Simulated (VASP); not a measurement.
GaN (zinc blende): the PBEsol gap over mesh and path against the volume, with the cell scaled uniformly; PBEsol's own equilibrium is at 11.355 Å³/atom. VASP (PAW), 520 eV cut-off, 11×11×11 Γ-centred mesh, Gaussian smearing of 0.050 eV, potentials Ga_d N.  Fit the value as a straight line in ln V.

```tsv
V (Å³/atom)	PBEsol gap over mesh and path (eV)
10.333	2.335
10.674	2.128
11.015	1.927
11.355	1.733
11.696	1.544
12.037	1.361
```

Fit the rows as the text says and predict the value at 9.993.

The slope against ln V is -6.38 eV, the volume deformation potential of this gap. The line misses the rows by up to 0.000 and gives 2.549 at 9.993. The run gave 2.547, -0.002 from the line.

Left out are failed runs and those whose mesh is unfit for this quantity.

The compound is GaN in the zinc blende structure, a metastable form; wurtzite is the usual one.
